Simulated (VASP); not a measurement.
Input:

```
CELL_PARAMETERS angstrom
      2.92924     0.00000     0.00000
     -1.46462     2.53680     0.00000
      0.00000     0.00000    16.35107
ATOMIC_POSITIONS crystal
  N  0.99937 0.99898 0.50004
  Ta 0.33929 0.67156 0.57188
  Ta 0.66134 0.32945 0.42808
```

Calculation: LDA (Ceperley-Alder, Perdew-Zunger), VASP's LDA PAW potentials (set 64) (plane waves; VASP). Run with 400 eV cut-off, 10×10×1 Γ-centred mesh, Fermi-Dirac smearing of 0.10 eV, potentials N Ta_pv.

The cell holds a wide vacuum, so values per volume refer to the whole cell.

Problem. The ions are relaxed in the fixed cell until all forces are below 0.1 eV/Å. What does this cell relax into?

Solution. 
```
CELL_PARAMETERS angstrom
      2.92924     0.00000     0.00000
     -1.46462     2.53680     0.00000
      0.00000     0.00000    16.35107
ATOMIC_POSITIONS crystal
  N  0.00120 0.00181 0.49990
  Ta 0.33265 0.66578 0.58003
  Ta 0.66615 0.33241 0.42007
```

Problem. How much energy does the relaxation gain?

Solution. The energy (σ→0) changes by -36.8 meV/atom, in 5 ionic steps.

The cell is a sheet with vacuum, built from a generated structure whose atoms were moved at random before the run. The small sideways offsets left in the relaxed positions come from the loose force threshold and are no sign of a real distortion.
